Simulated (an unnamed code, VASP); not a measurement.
# WSeS (Janus WSSe monolayer): VASP beside the unnamed code, part 2 of 2

Aim: how closely do two programs agree when they are given the same cell, functional and k mesh?

VASP 6.6.1 and the unnamed code.

So far: Starting point; the unnamed code: band structure, PBE with D3(BJ), spin-orbit coupling.

**3. VASP: band structure, PBE with D3(BJ), spin-orbit coupling**

Level of this step: PBE with D3(BJ), spin-orbit coupling, no spin polarisation; plane waves and PAW (W, S, Se) (VASP).

The same cell, functional, mesh and smearing now go to VASP, with its own data sets and cutoff.

Lines of VASP's logs that name or quote its potential files are left out.

INCAR

```
SYSTEM = WSeS
PREC = Normal
ENCUT = 350
EDIFF = 1E-06
NELM = 120
ISMEAR = 0
SIGMA = 0.03
LREAL = .FALSE.
ALGO = Fast
GGA = PE
IVDW = 12
LNONCOLLINEAR = .TRUE.
MAGMOM = 0 0 0 0 0 0 0 0 0
NBANDS = 30
GGA_COMPAT = .FALSE.
LASPH = .TRUE.
LSORBIT = .TRUE.
LMAXMIX = 4
LWAVE = .FALSE.
LCHARG = .FALSE.
KPAR = 4
IDIPOL = 3
LDIPOL = .TRUE.
DIPOL = 0.5 0.5 0.5
```

POSCAR

```
WSeS
1.0
    3.2152027298      0.0000000000      0.0000000000
   -1.6076013649      2.7844472423      0.0000000000
    0.0000000000      0.0000000000     22.0000000000
W S Se
1 1 1
Direct
    0.3333333333      0.6666666667      0.4973215071
    0.6666666667      0.3333333333      0.4272469068
    0.6666666667      0.3333333333      0.5754315861
```

KPOINTS

```
Automatic mesh
0
Gamma
12 12 1
0 0 0
```

KPOINTS_OPT

```
Line mode
14
Line-mode
Reciprocal
  0.00000000   0.00000000   0.00000000 GAMMA
  0.50000000   0.00000000   0.00000000 M

  0.50000000   0.00000000   0.00000000 M
  0.33333333   0.33333333   0.00000000 K

  0.33333333   0.33333333   0.00000000 K
  0.00000000   0.00000000   0.00000000 GAMMA
```

Potentials, in the order of the species: W, S and Se (PBE family, release 64).

The run is started by

```bash
mpirun -np 4 vasp_ncl
```

Numbers of over 12 decimals in the logs are rounded to 6 here.

Output:

```text
[banner, memory and clock lines left out]
running    4 mpi-ranks, on    1 nodes
 distrk:  each k-point on    1 cores,    4 groups
 distr:  one band on    1 cores,    1 groups

 POSCAR found type information on POSCAR W S Se
 POSCAR found :  3 types and       3 ions
 LDA part: xc-table for (Slater+PW92), standard interpolation
 POSCAR, INCAR and KPOINTS ok, starting setup
 FFT: planning ... GRIDC
 FFT: planning ... GRID_SOFT
 FFT: planning ... GRID
 WAVECAR not read
 entering main loop
       N       E                     dE             d eps       ncg     rms          rms(c)
DAV:   1     0.111869326037E+03    0.11187E+03   -0.49434E+03  1908   0.651E+02
DAV:   2    -0.905394734318E+01   -0.12092E+03   -0.11437E+03  2774   0.165E+02
DAV:   3    -0.237183989787E+02   -0.14664E+02   -0.14537E+02  2536   0.645E+01
DAV:   4    -0.240556175024E+02   -0.33722E+00   -0.33552E+00  2444   0.119E+01
DAV:   5    -0.240640723216E+02   -0.84548E-02   -0.84494E-02  2428   0.181E+00    0.257E+01
RMM:   6    -0.230215457187E+02    0.10425E+01   -0.23404E+00  2097   0.813E+00    0.102E+01
RMM:   7    -0.228492799339E+02    0.17227E+00   -0.67639E-01  2117   0.522E+00    0.665E+00
RMM:   8    -0.228400542800E+02    0.92257E-02   -0.30727E-01  2271   0.327E+00    0.102E+00
RMM:   9    -0.228415939919E+02   -0.15397E-02   -0.63367E-02  2393   0.181E+00    0.606E-01
RMM:  10    -0.228384562213E+02    0.31378E-02   -0.73904E-03  2339   0.589E-01    0.354E-01
RMM:  11    -0.228363257613E+02    0.21305E-02   -0.11966E-02  2096   0.615E-01    0.496E-01
RMM:  12    -0.228362157598E+02    0.11000E-03   -0.11556E-03  2229   0.320E-01    0.122E-01
RMM:  13    -0.228362232745E+02   -0.75147E-05   -0.33971E-04  2364   0.111E-01    0.727E-02
RMM:  14    -0.228362885110E+02   -0.65237E-04   -0.27485E-04  2320   0.816E-02    0.574E-02
RMM:  15    -0.228362983373E+02   -0.98263E-05   -0.44218E-05  2397   0.398E-02    0.226E-02
RMM:  16    -0.228363963601E+02   -0.98023E-04   -0.71680E-05  2336   0.406E-02    0.202E-02
RMM:  17    -0.228364939074E+02   -0.97547E-04   -0.46682E-05  2302   0.300E-02    0.143E-02
RMM:  18    -0.228365531064E+02   -0.59199E-04   -0.83090E-06  2305   0.165E-02    0.688E-03
RMM:  19    -0.228365996249E+02   -0.46518E-04   -0.46435E-06  2278   0.925E-03    0.429E-03
RMM:  20    -0.228366256303E+02   -0.26005E-04   -0.14039E-06  1957   0.538E-03    0.189E-03
RMM:  21    -0.228366421867E+02   -0.16556E-04   -0.73816E-07  1885   0.396E-03    0.133E-03
RMM:  22    -0.228366445561E+02   -0.23694E-05   -0.13604E-07  1444   0.215E-03    0.962E-04
RMM:  23    -0.228366486572E+02   -0.41012E-05   -0.14794E-07  1669   0.169E-03    0.509E-04
RMM:  24    -0.228366492425E+02   -0.58526E-06   -0.38854E-08  1001   0.912E-04
   1 F= -.23812923E+02 E0= -.23812923E+02  d E =-.108807E-16  mag=     0.0000     0.0000    -0.0000
 Start KPOINTS_OPT (optional k-point list driver)
k-point batch [1-31\42]
       N       E                     dE             ncg
DAV:   1    -0.313982465905E+02   -0.13176E+05     1876
DAV:   2    -0.380951706001E+04   -0.37781E+04     2830
DAV:   3    -0.424912932876E+04   -0.43961E+03     2504
DAV:   4    -0.425900710739E+04   -0.98778E+01     2442
DAV:   5    -0.425922398157E+04   -0.21687E+00     2366
DAV:   6    -0.425923205516E+04   -0.80736E-02     2482
DAV:   7    -0.425923235629E+04   -0.30112E-03     2460
DAV:   8    -0.425923237239E+04   -0.16100E-04     2400
DAV:   9    -0.425923237293E+04   -0.54915E-06     1804
k-point batch [32-42\42]
       N       E                     dE             ncg
DAV:   1     0.112290123938E+05   -0.23286E+04      676
DAV:   2     0.100358220919E+05   -0.11932E+04      970
DAV:   3     0.986323156046E+04   -0.17259E+03      896
DAV:   4     0.985850032168E+04   -0.47312E+01      890
DAV:   5     0.985838349105E+04   -0.11683E+00      848
DAV:   6     0.985837831590E+04   -0.51751E-02      964
DAV:   7     0.985837818708E+04   -0.12882E-03      910
DAV:   8     0.985837818281E+04   -0.42686E-05      882
DAV:   9     0.985837818262E+04   -0.18831E-06      654
```

OUTCAR, selected parts (step 3):

```text
ion  position               nearest neighbor table
   1  0.333  0.667  0.497-   2 2.41   2 2.41   2 2.41   3 2.53   3 2.53   3 2.53
   2  0.667  0.333  0.427-   1 2.41   1 2.41   1 2.41
   3  0.667  0.333  0.575-   1 2.53   1 2.53   1 2.53

  LATTYP: Found a hexagonal cell.
 ALAT       =     3.2152027298
 C/A-ratio  =     6.8424923244

 Subroutine GETGRP returns: Found  6 space group operations
 (whereof  6 operations were pure point group operations)

The static configuration has the point symmetry C_3v.

 Found     31 irreducible k-points:

   k-points           NKPTS =     31   k-points in BZ     NKDIM =     31   number of bands    NBANDS=     30

   dimension x,y,z NGX =    16 NGY =   16 NGZ =  108
   dimension x,y,z NGXF=    32 NGYF=   32 NGZF=  216

   ENCUT  =  350.0 eV  25.72 Ry    5.07 a.u.   4.90  4.90 33.56*2*pi/ulx,y,z

   NELECT =      18.0000    total number of electrons

 k-points in reciprocal lattice and weights: Automatic mesh
   0.00000000  0.00000000  0.00000000       0.007
   0.08333333  0.00000000  0.00000000       0.021
  -0.08333333 -0.00000000  0.00000000       0.021
   0.16666667  0.00000000  0.00000000       0.021
  -0.16666667 -0.00000000  0.00000000       0.021
   0.25000000  0.00000000  0.00000000       0.021
  -0.25000000 -0.00000000  0.00000000       0.021
   0.33333333  0.00000000  0.00000000       0.021
  -0.33333333 -0.00000000  0.00000000       0.021
[...]
-0.33333333 -0.25000000  0.00000000       0.042
   0.33333333  0.33333333  0.00000000       0.014

 dipolmoment           0.000000      0.000000     -0.035866 electrons x Angstroem

 average (electrostatic) potential at core
       1 -47.9281       2 -93.7168       3 -60.5224

 E-fermi :  -1.8959

 k-point     1 :       0.0000    0.0000    0.0000
  band No.  band energies     occupation
    ...
     14      -3.6208      1.00000
     15      -3.3595      1.00000
     16      -3.3595      1.00000
     17      -2.4133      1.00000
     18      -2.4133      1.00000
     19       0.6247      0.00000
     20       0.6247      0.00000
     21       0.7127      0.00000
     22       0.7127      0.00000
     23       0.9400      0.00000
    ...

 k-point     2 :       0.0833    0.0000    0.0000
  band No.  band energies     occupation
    ...
     14      -3.6707      1.00000
     15      -3.4663      1.00000
     16      -3.4216      1.00000
     17      -2.4800      1.00000
     18      -2.4326      1.00000
     19       0.4222      0.00000
     20       0.4529      0.00000
     21       0.6024      0.00000
     22       0.6138      0.00000
     23       0.7488      0.00000
    ...

 k-point     3 :      -0.0833   -0.0000    0.0000
  band No.  band energies     occupation
    ...
     14      -3.6707      1.00000
     15      -3.4663      1.00000
     16      -3.4216      1.00000
     17      -2.4800      1.00000
     18      -2.4326      1.00000
     19       0.4222      0.00000
     20       0.4529      0.00000
     21       0.6024      0.00000
     22       0.6138      0.00000
     23       0.7488      0.00000
    ...

 Edisp (eV)   -0.97627

  Total      -0.02839    -0.02839    -0.05922     0.00000     0.00000     0.00000
  in kB      -0.23096    -0.23096    -0.48175     0.00000     0.00000     0.00000
  external pressure =       -0.31 kB  Pullay stress =        0.00 kB

  energy-cutoff  :      350.00
  volume of cell :      196.96
      direct lattice vectors                 reciprocal lattice vectors
     3.215202730  0.000000000  0.000000000     0.311022378  0.179568854  0.000000000
    -1.607601365  2.784447242  0.000000000     0.000000000  0.359137708  0.000000000
     0.000000000  0.000000000 22.000000000     0.000000000  0.000000000  0.045454545

 POSITION                                       TOTAL-FORCE (eV/Angst)
 -----------------------------------------------------------------------------------
     -0.00000      1.85630     10.94107        -0.000000      0.000000     -0.006853
      1.60760      0.92815      9.39943         0.000000      0.000000     -0.001132
      1.60760      0.92815     12.65949         0.000000     -0.000000      0.007985
 -----------------------------------------------------------------------------------
    total drift:                                0.000000     -0.000000     -0.000287

  FREE ENERGIE OF THE ION-ELECTRON SYSTEM (eV)
  ---------------------------------------------------
  free  energy   TOTEN  =       -23.8129225264 eV

  energy  without entropy=      -23.8129225264  energy(sigma->0) =      -23.81292253

 vacuum level on the upper side and lower side of the slab         2.552         3.286

 Spin-Orbit-Coupling matrix elements
 Ion:    1  E_soc:     -0.3228793
 Ion:    2  E_soc:     -0.0030086
 Ion:    3  E_soc:     -0.0428099

[... 3 further parts left out ...]
```

**4. Comparison**

Known differences besides the PAW data sets themselves: spin-orbit coupling enters by fully relativistic files in the unnamed code and inside the spheres in VASP; the data sets hold 36 valence electrons in the unnamed code (fully relativistic PAW (standard-fr) files) and 18 in VASP; the cutoff is 420 eV in the unnamed code and 350 eV in VASP (PREC = Normal). Total energies have different zeros and are not compared.

Both answers:

| quantity | unnamed code | VASP | difference |
| --- | --- | --- | --- |
| gap over the path points (eV) | 1.460 | 1.450 | +0.009 |

Levels at points of the path, from each program's valence-band top (eV; 8 filled, then empty):

```csv
k (reciprocal lattice),unnamed code,VASP
0.000 0.000 0.000,-2.56 -2.56 -1.56 -1.56 -1.30 -1.30 -0.34 -0.34 2.68 2.68 2.77 2.77 3.00 3.00,-2.54 -2.54 -1.56 -1.56 -1.30 -1.30 -0.35 -0.35 2.69 2.69 2.77 2.77 3.00 3.00
0.038 0.000 0.000,-2.64 -2.50 -1.64 -1.54 -1.32 -1.32 -0.36 -0.33 2.64 2.69 2.75 2.78 2.93 2.94,-2.63 -2.50 -1.64 -1.53 -1.32 -1.32 -0.37 -0.35 2.64 2.69 2.75 2.78 2.93 2.94
0.077 0.000 0.000,-2.75 -2.55 -1.73 -1.59 -1.39 -1.36 -0.40 -0.35 2.51 2.55 2.69 2.69 2.82 2.87,-2.73 -2.54 -1.73 -1.59 -1.39 -1.35 -0.41 -0.37 2.51 2.56 2.68 2.69 2.82 2.87
0.154 0.000 0.000,-2.67 -2.64 -1.93 -1.86 -1.59 -1.53 -0.58 -0.53 1.98 2.08 2.46 2.60 2.70 2.70,-2.66 -2.63 -1.92 -1.86 -1.59 -1.52 -0.59 -0.55 1.98 2.08 2.46 2.60 2.69 2.70
0.192 0.000 0.000,-2.68 -2.63 -2.01 -1.95 -1.68 -1.67 -0.74 -0.71 1.79 1.93 2.43 2.49 2.67 2.79,-2.67 -2.61 -1.99 -1.94 -1.68 -1.66 -0.76 -0.72 1.79 1.92 2.42 2.49 2.66 2.77
0.269 0.000 0.000,-2.90 -2.86 -2.17 -2.08 -1.70 -1.64 -1.15 -1.13 1.73 1.92 2.31 2.34 2.95 3.15,-2.88 -2.85 -2.15 -2.07 -1.70 -1.64 -1.16 -1.14 1.72 1.91 2.30 2.33 2.94 3.13
0.308 0.000 0.000,-3.04 -3.01 -2.26 -2.20 -1.60 -1.56 -1.28 -1.25 1.83 2.02 2.31 2.34 3.15 3.36,-3.03 -3.00 -2.25 -2.19 -1.60 -1.55 -1.28 -1.26 1.81 2.00 2.29 2.32 3.15 3.35
0.346 0.000 0.000,-3.17 -3.15 -2.34 -2.30 -1.54 -1.52 -1.28 -1.25 1.97 2.15 2.37 2.39 3.34 3.55,-3.16 -3.15 -2.33 -2.29 -1.53 -1.51 -1.28 -1.26 1.95 2.12 2.35 2.36 3.34 3.54
0.423 0.000 0.000,-3.37 -3.36 -2.43 -2.42 -1.41 -1.40 -1.11 -1.10 2.27 2.36 2.64 2.69 3.59 3.79,-3.35 -3.35 -2.42 -2.41 -1.40 -1.38 -1.11 -1.10 2.24 2.32 2.61 2.66 3.60 3.79
0.462 0.000 0.000,-3.42 -3.41 -2.45 -2.45 -1.34 -1.33 -1.04 -1.04 2.38 2.42 2.79 2.84 3.65 3.79,-3.40 -3.40 -2.44 -2.44 -1.32 -1.31 -1.05 -1.04 2.35 2.38 2.75 2.81 3.66 3.80
```

At this near-relaxed geometry the largest component of a force difference is 57 meV/Å. Among the levels compared (up to four filled and three empty ones at each point), filled levels agree within 32 meV and empty ones within 43 meV.

**5. Looking for the cause**

The difference is large enough to ask for its cause, so further runs change the set-up of one program at a time, as the table lists.

```csv
run,r.m.s. force difference (meV/Å)
as above,24
norm-conserving potentials (cutoff 1170 eV),38
```

The further unnamed-code run took 2 min on 4 threads of Arm Neoverse V1, shared host.

**6. What came out**

- r.m.s. force difference (band structure, PBE with D3(BJ), spin-orbit coupling): 24 meV/Å

What this shows: The r.m.s. force difference is 24 meV/Å (band structure, PBE with D3(BJ), spin-orbit coupling), beyond the 12 meV/Å picked in this series as the mark of a large difference. For band structure, PBE with D3(BJ), spin-orbit coupling: no further run halves the r.m.s. force difference; only the unnamed code's side was varied. 7 further runs on this material are not shown. Differences of this kind measure data sets and numerical settings, not the functional's error against experiment.

[Lines on the potential files, build, host, timing and source positions are cut from VASP's logs without a mark.]

[Logs are printed without paths, hosts, clocks, repeated set-up lines and the standing remarks that a program may print on its own settings, such as how far it seeks lower states.]

[Hosts, paths, dates, database ids (printed as entryN), source tags and the programs' standing remarks are cut or masked in the printed files.]
